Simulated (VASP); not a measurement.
# CrPbO3: structure and properties in VASP, part 3 of 7

How well does r2SCAN reproduce what experiment finds for CrPbO3? The cell is relaxed first, and properties follow on it. Left out of this account: 1 further run (core levels: core levels are not valid at this level). The start is a computed cell from the Materials Project.

VASP 6.6.1, plane waves and PAW; the level of theory is named at each step.

Still holding for the runs below: Oxides and halides of Cr are often magnetic insulators, and a metal at this level, without U or exact exchange, may be an artefact.

So far, largest spin moment in the PAW sphere (μB): step 2 (magnetic order: ferromagnetic) 2.25; step 3 (magnetic order: antiferromagnetic, q = (0, 0, 1/2)) 2.18.

**4. Magnetic order: antiferromagnetic, q = (1/2, 1/2, 1/2)**

Level of this step: r2SCAN, spin-polarised from an antiferromagnetic start; plane waves and PAW (Cr_pv, Pb_d, O) (VASP).

Next, a pattern with opposite moments, which needs a doubled cell; q is given in the reciprocal vectors of the primitive cell.

INCAR

```
SYSTEM = CrPbO3
PREC = Accurate
ENCUT = 520
EDIFF = 1E-06
NELM = 100
ISMEAR = 0
SIGMA = 0.05
LREAL = .FALSE.
ALGO = Normal
METAGGA = R2SCAN
LASPH = .TRUE.
NBANDS = 59
ISPIN = 2
MAGMOM = 3 -3 0 0 0 0 0 0 0 0
LMAXMIX = 4
LORBIT = 11
LWAVE = .FALSE.
LCHARG = .FALSE.
KPAR = 8
ISIF = 2
```

POSCAR

```
CrPbO3
1.0
    7.8341140000      0.0000000000      0.0000000000
    3.9170570000      3.9170570000      0.0000000000
    3.9170570000      0.0000000000      3.9170570000
Cr Pb O
2 2 6
Direct
    0.0000000000      0.0000000000      0.0000000000
    0.5000000000      0.0000000000      0.0000000000
    0.7500000000      0.5000000000      0.5000000000
    0.2500000000      0.5000000000      0.5000000000
    0.7500000000      0.0000000000      0.5000000000
    0.2500000000      0.0000000000      0.5000000000
    0.7500000000      0.5000000000      0.0000000000
    0.2500000000      0.5000000000      0.0000000000
    0.2500000000      0.0000000000      0.0000000000
    0.7500000000      0.0000000000      0.0000000000
```

KPOINTS

```
Automatic mesh
0
Gamma
6 6 6
0 0 0
```

The projector-augmented-wave data sets are Cr_pv, Pb_d and O (PBE family, release 64).

On the command line:

```bash
$ mpirun -np 8 vasp_std
```

The program printed:

```text
[... set-up lines as in an earlier step ...]
 entering main loop
       N       E                     dE             d eps       ncg     rms          rms(c)
DAV:   1     0.114542526124E+04    0.11454E+04   -0.44734E+04  3776   0.186E+03
DAV:   2    -0.259528040870E+02   -0.11714E+04   -0.10917E+04  3982   0.547E+02
DAV:   3    -0.225966482925E+03   -0.20001E+03   -0.18833E+03  4478   0.233E+02
DAV:   4    -0.240109470719E+03   -0.14143E+02   -0.13923E+02  4813   0.635E+01
DAV:   5    -0.240644411949E+03   -0.53494E+00   -0.53197E+00  4716   0.129E+01    0.416E+01
DAV:   6    -0.206550987411E+03    0.34093E+02   -0.15164E+02  4668   0.782E+01    0.845E+02
DAV:   7    -0.209133535817E+03   -0.25825E+01   -0.16786E+01  4372   0.187E+01    0.101E+03
DAV:   8    -0.198024447878E+03    0.11109E+02   -0.60734E+01  3874   0.611E+01    0.491E+01
DAV:   9    -0.196747486692E+03    0.12770E+01   -0.59187E+00  4121   0.103E+01    0.431E+01
DAV:  10    -0.195768493633E+03    0.97899E+00   -0.73096E-01  4376   0.720E+00    0.457E+01
DAV:  11    -0.195382086822E+03    0.38641E+00   -0.76074E-01  4507   0.633E+00    0.478E+01
DAV:  12    -0.195386547012E+03   -0.44602E-02   -0.36231E-01  4895   0.399E+00    0.494E+01
DAV:  13    -0.195320361761E+03    0.66185E-01   -0.20923E-01  4074   0.318E+00    0.556E+01
DAV:  14    -0.195323908229E+03   -0.35465E-02   -0.18927E-02  4526   0.733E-01    0.556E+01
DAV:  15    -0.195339375565E+03   -0.15467E-01   -0.29740E-03  4749   0.460E-01    0.550E+01
DAV:  16    -0.195344109344E+03   -0.47338E-02   -0.53407E-04  5368   0.163E-01    0.547E+01
DAV:  17    -0.195311520227E+03    0.32589E-01   -0.17388E-02  4712   0.107E+00    0.564E+01
DAV:  18    -0.195372064322E+03   -0.60544E-01   -0.77394E-02  4598   0.274E+00    0.526E+01
DAV:  19    -0.195147292542E+03    0.22477E+00   -0.80679E-01  4548   0.779E+00    0.497E+01
DAV:  20    -0.195079344285E+03    0.67948E-01   -0.38797E-02  4233   0.108E+00    0.523E+01
DAV:  21    -0.195003520216E+03    0.75824E-01   -0.87209E-03  5119   0.856E-01    0.532E+01
DAV:  22    -0.195014059438E+03   -0.10539E-01   -0.12545E-03  4697   0.243E-01    0.535E+01
DAV:  23    -0.194976054789E+03    0.38005E-01   -0.95251E-04  3890   0.204E-01    0.534E+01
DAV:  24    -0.195061611445E+03   -0.85557E-01   -0.11248E-02  4343   0.994E-01    0.533E+01
DAV:  25    -0.195366240810E+03   -0.30463E+00   -0.82397E-02  4385   0.249E+00    0.355E+01
DAV:  26    -0.195593608493E+03   -0.22737E+00   -0.10380E+00  4501   0.959E+00    0.195E+01
DAV:  27    -0.195635675665E+03   -0.42067E-01   -0.64716E-02  4601   0.134E+00    0.156E+01
DAV:  28    -0.195667729474E+03   -0.32054E-01   -0.20637E-02  4595   0.119E+00    0.556E+00
DAV:  29    -0.195677595512E+03   -0.98660E-02   -0.11116E-01  4943   0.290E+00    0.270E+00
DAV:  30    -0.195683228203E+03   -0.56327E-02   -0.75973E-03  5137   0.685E-01    0.346E+00
DAV:  31    -0.195686815836E+03   -0.35876E-02   -0.13813E-02  4645   0.107E+00    0.851E-01
DAV:  32    -0.195688522376E+03   -0.17065E-02   -0.10217E-02  4989   0.854E-01    0.194E+00
DAV:  33    -0.195688379151E+03    0.14323E-03   -0.17945E-03  5744   0.343E-01    0.197E+00
DAV:  34    -0.195688606003E+03   -0.22685E-03   -0.22471E-04  5175   0.113E-01    0.547E-01
DAV:  35    -0.195688878935E+03   -0.27293E-03   -0.50326E-04  4699   0.193E-01    0.104E-01
DAV:  36    -0.195688892977E+03   -0.14042E-04   -0.53238E-05  5593   0.462E-02    0.571E-02
DAV:  37    -0.195688884986E+03    0.79915E-05   -0.17627E-05  4974   0.355E-02    0.612E-02
DAV:  38    -0.195688873485E+03    0.11501E-04   -0.52551E-06  4049   0.161E-02    0.194E-02
DAV:  39    -0.195688870678E+03    0.28077E-05   -0.29327E-07  1969   0.370E-03    0.884E-03
DAV:  40    -0.195688870735E+03   -0.57602E-07   -0.22523E-07  1975   0.339E-03
   1 F= -.19568887E+03 E0= -.19568210E+03  d E =-.135347E-01  mag=     0.0000
```

Wall time 9.4 min (8 MPI ranks of Intel Xeon Platinum 8259CL at 2.50GHz (Skylake/Cascade Lake), shared host); peak memory 4.3 GiB.

OUTCAR, selected parts (step 4):

```text
  LATTYP: Found a face centered cubic cell.
 ALAT       =     7.8341140000

The static configuration has the point symmetry O_h .

 Found     16 irreducible k-points:

   k-points           NKPTS =     16   k-points in BZ     NKDIM =     16   number of bands    NBANDS=     59

   dimension x,y,z NGX =    60 NGY =   42 NGZ =   42
   dimension x,y,z NGXF=   120 NGYF=   84 NGZF=   84

   ENCUT  =  520.0 eV  38.22 Ry    6.18 a.u.  14.57 10.30 10.30*2*pi/ulx,y,z

   NELECT =      88.0000    total number of electrons

 E-fermi :   6.1379

 spin component 1
 k-point     1 :       0.0000    0.0000    0.0000
  band No.  band energies     occupation
    ...
     41       5.1017      1.00000
     42       5.1019      1.00000
     43       5.3877      1.00000
     44       5.3877      1.00000
     45       5.3878      1.00000
     46       6.7007      0.00000
     47       7.8033      0.00000
     48       7.8042      0.00000
     49       8.8187      0.00000
     50       8.8197      0.00000
    ...

 k-point     2 :       0.1667    0.0000    0.0000
  band No.  band energies     occupation
    ...
     41       5.2561      1.00000
     42       5.3022      1.00000
     43       5.3905      1.00000
     44       5.3906      1.00000
     45       5.4449      1.00000
     46       6.7036      0.00000
     47       8.1485      0.00000
     48       8.1492      0.00000
     49       8.7858      0.00000
     50       8.8356      0.00000
    ...

 k-point     3 :       0.3333    0.0000    0.0000
  band No.  band energies     occupation
    ...
     41       4.9197      1.00000
     42       5.0756      1.00000
     43       5.6963      1.00000
     44       5.6964      1.00000
     45       6.0148      0.99975
     46       6.7090      0.00000
     47       8.7443      0.00000
     48       8.8459      0.00000
     49       8.8466      0.00000
     50       8.9357      0.00000
    ...

 k-point     4 :       0.5000    0.0000    0.0000
  band No.  band energies     occupation
    ...
     40       4.6194      1.00000
     41       4.7785      1.00000
     42       4.7842      1.00000
     43       5.8083      1.00000
     44       5.8084      1.00000
     45       6.3557      0.00000
     46       6.7127      0.00000
     47       8.7513      0.00000
     48       8.8993      0.00000
     49       8.9005      0.00000
    ...

  Total       -6.6766595     -6.6766595     -6.6766595      0.0000000     -0.0000000      0.0000000
  in kB      -88.9938800    -88.9938800    -88.9938800      0.0000000     -0.0000000      0.0000000
  external PRESSURE =     -88.9938800 kB  Pullay stress =       0.0000000 kB

  energy-cutoff  :      520.00
  volume of cell :      120.20
      direct lattice vectors                 reciprocal lattice vectors
     7.834114000  0.000000000  0.000000000     0.127646853 -0.127646853 -0.127646853
     3.917057000  3.917057000  0.000000000     0.000000000  0.255293706  0.000000000
     3.917057000  0.000000000  3.917057000     0.000000000  0.000000000  0.255293706

 POSITION                                       TOTAL-FORCE (eV/Angst)
 -----------------------------------------------------------------------------------
      0.00000      0.00000      0.00000        -0.000000     -0.000000      0.000000
      3.91706      0.00000      0.00000        -0.000000     -0.000000     -0.000000
      9.79264      1.95853      1.95853        -0.000000      0.000000      0.000000
      5.87559      1.95853      1.95853        -0.000000     -0.000000      0.000000
      7.83411      0.00000      1.95853        -0.000000      0.000000     -0.000000
      3.91706      0.00000      1.95853        -0.000000     -0.000000     -0.000000
      7.83411      1.95853      0.00000        -0.000000      0.000000     -0.000000
      3.91706      1.95853      0.00000         0.000000      0.000000      0.000000
      1.95853      0.00000      0.00000         0.000000     -0.000000      0.000000
      5.87559      0.00000      0.00000         0.000000     -0.000000     -0.000000
 -----------------------------------------------------------------------------------
    total drift:                               -0.000000      0.000000      0.000000

  FREE ENERGIE OF THE ION-ELECTRON SYSTEM (eV)
  ---------------------------------------------------
  free  energy   TOTEN  =      -195.6888707352 eV

  energy  without entropy=     -195.6753360620  energy(sigma->0) =     -195.68210340

 total charge
# of ion       s       p       d       tot
------------------------------------------
    1        0.502   6.375   3.910  10.787
    2        0.502   6.375   3.910  10.787
    3        1.515   0.329   9.859  11.703
    4        1.515   0.329   9.859  11.703
    5        1.574   3.435   0.000   5.009
    6        1.574   3.435   0.000   5.009
    7        1.574   3.435   0.000   5.009
    8        1.574   3.435   0.000   5.009
    9        1.574   3.435   0.000   5.009
   10        1.574   3.435   0.000   5.009
--------------------------------------------------
tot         13.479  34.020  27.538  75.037

 magnetization (x)
# of ion       s       p       d       tot
------------------------------------------
    1        0.060   0.024   2.082   2.166
    2       -0.060  -0.024  -2.082  -2.166
    3        0.000   0.000   0.000   0.000
    4        0.000   0.000   0.000   0.000
    5        0.000   0.000   0.000   0.000
    6        0.000   0.000   0.000   0.000
    7        0.000   0.000   0.000   0.000
    8        0.000   0.000   0.000   0.000
    9        0.000   0.000   0.000   0.000
   10        0.000   0.000   0.000   0.000
--------------------------------------------------
tot          0.000   0.000   0.000   0.000

[... 1 part as in an earlier step ...]

[... 6 further parts left out ...]
```

At this level the cell is under a tension of 8.9 GPa, so at these settings it is away from equilibrium.

This step gave:

* electronic steps: 40
* irreducible k points: 16
* symmetry operations: 48
* free energy (TOTEN): -195.6889 eV
* energy at zero smearing: -195.6821 eV
* Fermi energy: 6.138 eV
* pressure: -8.899 GPa

Spin moment in the PAW sphere by atom:

```
atom  spin moment in the PAW sphere (μB)
 Cr1                                2.17
 Cr2                               -2.17
 Pb3                                0.00
 Pb4                                0.00
  O5                                0.00
  O6                                0.00
  O7                                0.00
  O8                                0.00
  O9                                0.00
 O10                                0.00
```

The energy lies +13.8 meV an atom from the first pattern. The run ends antiferromagnetic with a largest moment of 2.17 μB, and the mesh shows no gap.

**5. Magnetic order: antiferromagnetic, q = (1/2, 1/2, 0)**

Next, a pattern with opposite moments, which needs a doubled cell; q is given in the reciprocal vectors of the primitive cell.

INCAR is that of step 4.

POSCAR

```
CrPbO3
1.0
    7.8341140000      0.0000000000      0.0000000000
    3.9170570000      3.9170570000      0.0000000000
    0.0000000000      0.0000000000      3.9170570000
Cr Pb O
2 2 6
Direct
    0.0000000000      0.0000000000      0.0000000000
    0.5000000000      0.0000000000      0.0000000000
    0.0000000000      0.5000000000      0.5000000000
    0.5000000000      0.5000000000      0.5000000000
    0.0000000000      0.0000000000      0.5000000000
    0.5000000000      0.0000000000      0.5000000000
    0.7500000000      0.5000000000      0.0000000000
    0.2500000000      0.5000000000      0.0000000000
    0.2500000000      0.0000000000      0.0000000000
    0.7500000000      0.0000000000      0.0000000000
```

KPOINTS is that of step 4.

On the command line:

```bash
$ mpirun -np 8 vasp_std
```

The program printed:

```text
[... set-up lines as in an earlier step ...]
 entering main loop
       N       E                     dE             d eps       ncg     rms          rms(c)
DAV:   1     0.115649992113E+04    0.11565E+04   -0.44842E+04  9440   0.186E+03
DAV:   2    -0.224780375901E+02   -0.11790E+04   -0.10985E+04 10011   0.550E+02
DAV:   3    -0.226239134193E+03   -0.20376E+03   -0.19194E+03 11239   0.235E+02
DAV:   4    -0.240391999896E+03   -0.14153E+02   -0.13921E+02 11837   0.636E+01
DAV:   5    -0.240909295523E+03   -0.51730E+00   -0.51477E+00 12055   0.126E+01    0.419E+01
DAV:   6    -0.208177867518E+03    0.32731E+02   -0.15407E+02 11590   0.791E+01    0.874E+02
DAV:   7    -0.211472043070E+03   -0.32942E+01   -0.17556E+01 10777   0.189E+01    0.990E+02
DAV:   8    -0.203791649116E+03    0.76804E+01   -0.52707E+00 11737   0.113E+01    0.440E+01
DAV:   9    -0.198211096681E+03    0.55806E+01   -0.48967E+01 10634   0.596E+01    0.204E+01
DAV:  10    -0.195987923974E+03    0.22232E+01   -0.41634E+00 10116   0.137E+01    0.150E+01
DAV:  11    -0.195599925045E+03    0.38800E+00   -0.15771E+00 11156   0.828E+00    0.177E+01
DAV:  12    -0.195723100136E+03   -0.12318E+00   -0.38292E-01 10899   0.364E+00    0.192E+01
DAV:  13    -0.195738829271E+03   -0.15729E-01   -0.39081E-02 11788   0.119E+00    0.206E+01
DAV:  14    -0.195739944179E+03   -0.11149E-02   -0.20258E-02 11456   0.114E+00    0.234E+01
DAV:  15    -0.195736215025E+03    0.37292E-02   -0.14669E-02 12509   0.789E-01    0.270E+01
DAV:  16    -0.195737486348E+03   -0.12713E-02   -0.51691E-03 11265   0.403E-01    0.308E+01
DAV:  17    -0.195736319574E+03    0.11668E-02   -0.37713E-04 12665   0.121E-01    0.322E+01
DAV:  18    -0.195734957952E+03    0.13616E-02   -0.91051E-05 13486   0.591E-02    0.331E+01
DAV:  19    -0.195736711088E+03   -0.17531E-02   -0.16914E-03 11466   0.342E-01    0.269E+01
DAV:  20    -0.195748147068E+03   -0.11436E-01   -0.95081E-03 12065   0.786E-01    0.131E+01
DAV:  21    -0.195759002524E+03   -0.10855E-01   -0.91980E-03 14121   0.682E-01    0.473E+00
DAV:  22    -0.195762496922E+03   -0.34944E-02   -0.22947E-03 12807   0.342E-01    0.899E+00
DAV:  23    -0.195763544461E+03   -0.10475E-02   -0.36409E-04 13312   0.103E-01    0.106E+01
DAV:  24    -0.195763439191E+03    0.10527E-03   -0.48956E-05 11392   0.385E-02    0.104E+01
DAV:  25    -0.195763183167E+03    0.25602E-03   -0.14576E-05 12398   0.229E-02    0.994E+00
DAV:  26    -0.195762743406E+03    0.43976E-03   -0.15098E-05 10435   0.340E-02    0.921E+00
DAV:  27    -0.195761840755E+03    0.90265E-03   -0.47991E-05 11462   0.499E-02    0.723E+00
DAV:  28    -0.195761316576E+03    0.52418E-03   -0.42991E-05 10641   0.405E-02    0.555E+00
DAV:  29    -0.195760801209E+03    0.51537E-03   -0.10139E-04 10767   0.638E-02    0.294E+00
DAV:  30    -0.195760646000E+03    0.15521E-03   -0.54203E-05 10214   0.523E-02    0.111E+00
DAV:  31    -0.195760618022E+03    0.27978E-04   -0.12497E-05 11359   0.232E-02    0.419E-01
DAV:  32    -0.195760619485E+03   -0.14635E-05   -0.16951E-06  7915   0.910E-03    0.178E-01
DAV:  33    -0.195760619230E+03    0.25495E-06   -0.64214E-07  6800   0.568E-03
   1 F= -.19576062E+03 E0= -.19575649E+03  d E =-.824852E-02  mag=     0.0000
```

It took 10 min on 8 MPI ranks; peak memory 5 GiB; 80 min of CPU time.

From OUTCAR (step 5):

```text
   k-points           NKPTS =     40   k-points in BZ     NKDIM =     40   number of bands    NBANDS=     59

   ENCUT  =  520.0 eV  38.22 Ry    6.18 a.u.  14.57 10.30  7.28*2*pi/ulx,y,z

   NELECT =      88.0000    total number of electrons

 E-fermi :   6.1839

 spin component 1
 k-point     1 :       0.0000    0.0000    0.0000
  band No.  band energies     occupation
    ...
     41       4.6483      1.00000
     42       5.3203      1.00000
     43       5.3206      1.00000
     44       5.4977      1.00000
     45       5.6992      1.00000
     46       6.6541      0.00000
     47       7.5412      0.00000
     48       7.7791      0.00000
     49       8.7020      0.00000
     50       8.7034      0.00000
    ...

 k-point     2 :       0.1667    0.0000    0.0000
  band No.  band energies     occupation
    ...
     41       4.5879      1.00000
     42       5.3697      1.00000
     43       5.4320      1.00000
     44       5.4609      1.00000
     45       5.9056      1.00000
     46       6.6551      0.00000
     47       7.6323      0.00000
     48       8.1315      0.00000
     49       8.6689      0.00000
     50       8.6853      0.00000
    ...

  Total       -6.4710732     -6.4710732     -7.5573097      0.0000000      0.0000000      0.0000000
  in kB      -86.2535986    -86.2535986   -100.7321565      0.0000000      0.0000000      0.0000000
  external PRESSURE =     -91.0797846 kB  Pullay stress =       0.0000000 kB

 POSITION                                       TOTAL-FORCE (eV/Angst)
 -----------------------------------------------------------------------------------
      0.00000      0.00000      0.00000        -0.000000     -0.000000     -0.000000
      3.91706      0.00000      0.00000        -0.000000     -0.000000     -0.000000
      1.95853      1.95853      1.95853         0.000000      0.000000     -0.000000
      5.87559      1.95853      1.95853         0.000000     -0.000000     -0.000000
      0.00000      0.00000      1.95853        -0.000000     -0.000000     -0.000000
      3.91706      0.00000      1.95853        -0.000000     -0.000000     -0.000000
      7.83411      1.95853      0.00000         0.000000     -0.000000     -0.000000
      3.91706      1.95853      0.00000        -0.000000      0.000000      0.000000
      1.95853      0.00000      0.00000        -0.000000      0.000000      0.000000
      5.87559      0.00000      0.00000        -0.000000     -0.000000     -0.000000
 -----------------------------------------------------------------------------------
    total drift:                               -0.000000     -0.000000     -0.000000

  FREE ENERGIE OF THE ION-ELECTRON SYSTEM (eV)
  ---------------------------------------------------
  free  energy   TOTEN  =      -195.7606192305 eV

  energy  without entropy=     -195.7523707069  energy(sigma->0) =     -195.75649497

 magnetization (x)
# of ion       s       p       d       tot
------------------------------------------
    1        0.060   0.022   2.093   2.176
    2       -0.060  -0.022  -2.093  -2.176
    3        0.000   0.000   0.000   0.000
    4        0.000   0.000   0.000   0.000
    5       -0.004  -0.128   0.000  -0.131
    6        0.004   0.128   0.000   0.131
    7        0.000   0.000   0.000   0.000
    8        0.000   0.000   0.000   0.000
    9        0.000   0.000   0.000   0.000
   10        0.000   0.000   0.000   0.000
--------------------------------------------------
tot          0.000   0.000   0.000   0.000

[... 1 part as in an earlier step ...]

[... 14 further parts left out ...]
```

At this level the cell is under a tension of 9.1 GPa, so at these settings it is away from equilibrium.

This step gave:

* electronic steps: 33
* irreducible k points: 40
* symmetry operations: 16
* free energy (TOTEN): -195.7606 eV
* energy at zero smearing: -195.7565 eV
* Fermi energy: 6.184 eV
* pressure: -9.108 GPa

Spin moment in the PAW sphere by atom:

```
atom  spin moment in the PAW sphere (μB)
 Cr1                                2.18
 Cr2                               -2.18
 Pb3                                0.00
 Pb4                                0.00
  O5                               -0.13
  O6                                0.13
  O7                                0.00
  O8                                0.00
  O9                                0.00
 O10                                0.00
```

The energy lies +6.3 meV an atom from the first pattern. The run ends antiferromagnetic with a largest moment of 2.18 μB, and the mesh shows no gap.

**6. The orders side by side**

This step: collinear orders at r2SCAN; plane waves and PAW (VASP 6.6.1).

Derived from the runs above.

Patterns, by row:

```csv
start,atoms,energy less that of the first (meV/atom),largest site moment (μB),end state
ferromagnetic,5,0,2.25,ferromagnetic
"antiferromagnetic, q = (0, 0, 1/2)",10,4.4,2.18,antiferromagnetic
"antiferromagnetic, q = (1/2, 1/2, 1/2)",10,13.8,2.17,antiferromagnetic
"antiferromagnetic, q = (1/2, 1/2, 0)",10,6.3,2.18,antiferromagnetic
```

The session goes on in the lowest magnetic state found: ferromagnetic. The next one lies 4.4 meV an atom higher.

(Part 3 of 7 ends here.)

[Lines on the potential files, build, host, timing and source positions are cut from VASP's logs without a mark.]

[Logs are printed without paths, hosts, clocks, repeated set-up lines and the standing remarks that a program may print on its own settings, such as how far it seeks lower states.]

[Hosts, paths, dates, database ids (printed as entryN), source tags and the programs' standing remarks are cut or masked in the printed files.]

[A measured line is paired with the nearest computed mode of its activity, which favours agreement.]

[In band tables of VASP the shares of atoms and orbitals are scaled to a sum of 1 inside the atoms' spheres.]
